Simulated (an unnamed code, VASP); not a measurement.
# Cross-check of MoRu69 ((10-13) twin boundary in hcp Ru) between VASP and the unnamed code, part 2 of 2

One calculation is typed for both programs; each brings its own data sets. How far apart do they land? The structure shown is the start of the unnamed-code relaxation below; VASP solves that cell, so the two are compared at the walk's first step.

VASP 6.6.1 and the unnamed code.

So far: The structure; the unnamed code: relaxation, PBE.

### Step 3. VASP: single point, PBE, start cell

Level of this step: PBE; plane waves and PAW (Ru_pv, Mo_sv) (VASP).

The same cell, functional, mesh and smearing now go to VASP, with its own data sets.

Lines of VASP's logs that name or quote its potential files are left out.

Input file INCAR:

```
SYSTEM = MoRu69
PREC = Accurate
ENCUT = 400
EDIFF = 1E-06
NELM = 120
ISMEAR = -1
SIGMA = 0.1
LREAL = Auto
ALGO = Normal
GGA = PE
NBANDS = 568
LASPH = .TRUE.
LORBIT = 11
LWAVE = .FALSE.
LCHARG = .FALSE.
ISIF = 2
GGA_COMPAT = .FALSE.
KPAR = 4
```

Input file POSCAR:

```
MoRu69
1.0
    9.2010600000      0.0000000000      0.0000000000
    2.4033800000      4.8691500000      0.0000000000
    0.0000000000      0.0000000000     22.2132500000
Ru Mo
69 1
Direct
    0.2540961681      0.0594354251      0.9997186364
    0.9410684795      0.2941991929      0.0518699425
    0.4858928948      0.1355883470      0.0595185306
    0.1874470614      0.3594056457      0.1014979798
    0.7273812444      0.2044710062      0.1132612292
    0.4329736221      0.4252692975      0.1594318706
    0.9751192314      0.2686505858      0.1720504654
    0.6769607817      0.4922830473      0.2148807581
    0.2184733525      0.3361572348      0.2236593024
    0.9197990787      0.0601542364      0.2720718490
    0.4638155697      0.4021441114      0.2791216954
    0.1629362514      0.1277841102      0.3243019369
    0.7048431997      0.4713759075      0.3368485026
    0.4078394856      0.1941201236      0.3800389407
    0.9513456563      0.0364950761      0.3942916953
    0.6584341011      0.2561843443      0.4389497260
    0.1969383048      0.1022971155      0.4422315510
    0.8946809207      0.3289896594      0.4997377691
    0.4343180083      0.1742603945      0.4997287655
    0.9410955806      0.2941786554      0.9475920903
    0.4858982593      0.1355678096      0.9399209931
    0.1874850309      0.3593851083      0.8979505475
    0.7273974773      0.2044504688      0.8861917999
    0.4329844905      0.4252692975      0.8400211585
    0.9751409680      0.2686505858      0.8273980620
    0.6769607817      0.4922830473      0.7845677692
    0.2185058182      0.3361161599      0.7757892249
    0.9198261799      0.0601336989      0.7273901838
    0.4638318025      0.4021235739      0.7203403374
    0.1629471197      0.1277841102      0.6751510923
    0.7048431997      0.4713759075      0.6626090284
    0.4078503539      0.1941201236      0.6194185903
    0.9513347879      0.0364950761      0.6051703375
    0.6584341011      0.2561843443      0.5605078050
    0.1969274365      0.1022971155      0.5572394854
    0.2541012783      0.5594200220      0.9997186364
    0.9410682252      0.7942043272      0.0518699425
    0.4858871367      0.6355729439      0.0595185306
    0.1874468071      0.8594107801      0.1014979798
    0.7273809901      0.7044761406      0.1132612292
    0.4329733678      0.9252744319      0.1594318706
    0.9751189771      0.7686557202      0.1720504654
    0.6769605274      0.9922881817      0.2148807581
    0.2184675944      0.8361418317      0.2236593024
    0.9197988244      0.5601593707      0.2720718490
    0.4638153154      0.9021492458      0.2791216954
    0.1629359971      0.6277892445      0.3243019369
    0.7048374417      0.9713605044      0.3368485026
    0.4078392313      0.6941252580      0.3800389407
    0.9513507665      0.5364796730      0.3942916953
    0.6584229785      0.7561894787      0.4389497260
    0.1969380505      0.6023022499      0.4422315510
    0.8946806664      0.8289947938      0.4997377691
    0.4343177540      0.6742655289      0.4997287655
    0.9410953263      0.7941837898      0.9475920903
    0.4858980050      0.6355729439      0.9399209931
    0.1874847766      0.8593902427      0.8979505475
    0.7273972230      0.7044556031      0.8861917999
    0.4329896007      0.9252538944      0.8400211585
    0.9751407137      0.7686557202      0.8273980620
    0.6769605274      0.9922881817      0.7845677692
    0.2184946956      0.8361212943      0.7757892249
    0.9198150573      0.5601388333      0.7273901838
    0.4638315482      0.9021287083      0.7203403374
    0.1629468654      0.6277892445      0.6751510923
    0.7048374417      0.9713605044      0.6626090284
    0.9513398982      0.5364796730      0.6051703375
    0.6584229785      0.7561894787      0.5605078050
    0.1969271822      0.6023022499      0.5572394854
    0.4078500996      0.6941252580      0.6194185903
```

Input file KPOINTS:

```
Automatic mesh
0
Gamma
2 3 1
0 0 0
```

The projector-augmented-wave data sets are Ru_pv and Mo_sv (PBE family, release 64).

Command:

```sh
> mpirun -np 8 vasp_std
```

Numbers of over 12 decimals in the logs are rounded to 6 here.

Output:

```text
[banner, memory and clock lines left out]
running    8 mpi-ranks, on    1 nodes
[...]
|                                                                             |
|           W    W    AA    RRRRR   N    N  II  N    N   GGGG   !!!           |
|           W    W   A  A   R    R  NN   N  II  NN   N  G    G  !!!           |
|           W    W  A    A  R    R  N N  N  II  N N  N  G       !!!           |
|           W WW W  AAAAAA  RRRRR   N  N N  II  N  N N  G  GGG   !            |
|           WW  WW  A    A  R   R   N   NN  II  N   NN  G    G                |
|           W    W  A    A  R    R  N    N  II  N    N   GGGG   !!!           |
|                                                                             |
|     For optimal performance we recommend to set                             |
|       NCORE = 2 up to number-of-cores-per-socket                            |
|     NCORE specifies how many cores store one orbital (NPAR=cpu/NCORE).      |
|     This setting can greatly improve the performance of VASP for DFT.       |
[...]
|                                                                             |
|        The reciprocal lattice is simple monoclinic,                         |
|        whereas your k-lattice is base centered orthorhombic.                |
|                                                                             |
|     Results are often still useful ...                                      |
|                                                                             |

 POSCAR, INCAR and KPOINTS ok, starting setup
[...]
entering main loop
       N       E                     dE             d eps       ncg     rms          rms(c)
DAV:   1     0.118863182275E+05    0.11886E+05   -0.50874E+05  4752   0.159E+03
DAV:   2    -0.291609492649E+02   -0.11915E+05   -0.11607E+05  4640   0.553E+02
DAV:   3    -0.643686826005E+03   -0.61453E+03   -0.57447E+03  5992   0.114E+02
DAV:   4    -0.685811807749E+03   -0.42125E+02   -0.40487E+02  5792   0.215E+01
[...]
DAV:  68    -0.641292955485E+03    0.22013E-05   -0.93736E-06  5016   0.111E-02    0.138E-02
DAV:  69    -0.641292953001E+03    0.24845E-05   -0.53681E-06  4552   0.759E-03    0.778E-03
DAV:  70    -0.641292952815E+03    0.18536E-06   -0.10703E-06  2768   0.387E-03
   1 F= -.64129295E+03 E0= -.64022203E+03  d E =-.214184E+01
```

Parts of OUTCAR (step 3):

```text
 POSITION                                       TOTAL-FORCE (eV/Angst)
 -----------------------------------------------------------------------------------
      2.48080      0.28940     22.20700         0.017258     -0.003075      0.012398
      9.36590      1.43250      1.15220        -0.002886      0.002185      0.096625
      4.79660      0.66020      1.32210         0.019161     -0.010209     -0.013361
      2.58850      1.75000      2.25460        -0.020670      0.012802      0.000977
      7.18410      0.99560      2.51590         0.007628      0.001363     -0.020014
      5.00590      2.07070      3.54150         0.013184     -0.011593     -0.016128
      9.61780      1.30810      3.82180         0.002480     -0.003285     -0.007992
      7.41190      2.39700      4.77320         0.003916     -0.001909      0.003900
      2.81810      1.63680      4.96820        -0.010054      0.003787      0.008439
      8.60770      0.29290      6.04360        -0.020170      0.005311      0.000019
      5.23410      1.95810      6.20020        -0.009162      0.016503      0.006700
      1.80630      0.62220      7.20380        -0.018436      0.016888     -0.020312
      7.61820      2.29520      7.48250         0.009803     -0.006880      0.034539
      4.21910      0.94520      8.44190         0.023385     -0.013165     -0.008415
[...]
-----------------------------------------------------------------------------------
    total drift:                               -0.006884     -0.041997     -0.011419

  FREE ENERGIE OF THE ION-ELECTRON SYSTEM (eV)
  ---------------------------------------------------
  free  energy   TOTEN  =      -641.2929528152 eV

  energy  without entropy=     -639.1511102523  energy(sigma->0) =     -640.22203153
```

The run ends at a pressure of -2.37 GPa, with forces up to 0.33 eV/Å.

### Step 4. Differences

Known differences besides the potentials themselves: the data sets hold 1118 valence electrons in the unnamed code (on its default PAW (the set named soft_2) files) and 980 in VASP; the cutoff is 420 eV in the unnamed code and 400 eV in VASP (PREC = Accurate, projectors in real space). Total energies have different zeros and are not compared.

Forces on 10 of the 70 atoms, those with the largest forces and the largest differences (eV/Å; atoms numbered as in POSCAR):

```
atom         unnamed x, y, z            VASP x, y, z
 Ru2    -0.004, 0.003, 0.036    -0.003, 0.002, 0.097
Ru20   -0.020, 0.004, -0.054   -0.019, 0.003, -0.112
Ru30    -0.171, 0.082, 0.147    -0.174, 0.086, 0.149
Ru31    0.238, -0.129, 0.107    0.246, -0.134, 0.112
Ru32   0.284, -0.147, -0.051   0.289, -0.149, -0.050
Ru35   -0.116, 0.238, -0.117   -0.121, 0.245, -0.126
Ru37    0.003, -0.002, 0.049    0.005, -0.003, 0.109
Ru54   0.074, -0.036, -0.243   0.073, -0.036, -0.251
Ru61    0.201, -0.127, 0.079    0.201, -0.129, 0.079
Ru69  -0.228, -0.066, -0.135  -0.238, -0.068, -0.145
```

The forces differ by 8.6 meV/Å r.m.s., which is 12.6 % of the r.m.s. force of 0.068 eV/Å (both taken over all components).

### Step 5. Results

| Quantity | Value |
| --- | --- |
| r.m.s. force difference (single point, PBE, start cell) | 8.6 meV/Å |

What this shows: The r.m.s. force difference is 8.6 meV/Å (single point, PBE, start cell), within the 12 meV/Å picked in this series as the mark of a large difference. The data sets hold unlike numbers of valence electrons (1118 in the unnamed code and 980 in VASP), so part of the differences may come from the potentials. VASP runs on this material, other cells and data sets included, that failed, so that no pair exists: single point, PBE (timeout). How closely two codes agree says nothing of how well the functional describes the real material.

[Lines on the potential files, build, host, timing and source positions are cut from VASP's logs without a mark.]

[Logs are printed without paths, hosts, clocks, repeated set-up lines and the standing remarks that a program may print on its own settings, such as how far it seeks lower states.]

[Hosts, paths, dates, database ids (printed as entryN), source tags and the programs' standing remarks are cut or masked in the printed files.]

[VASP runs that did not converge can be left out without a line of their own.]
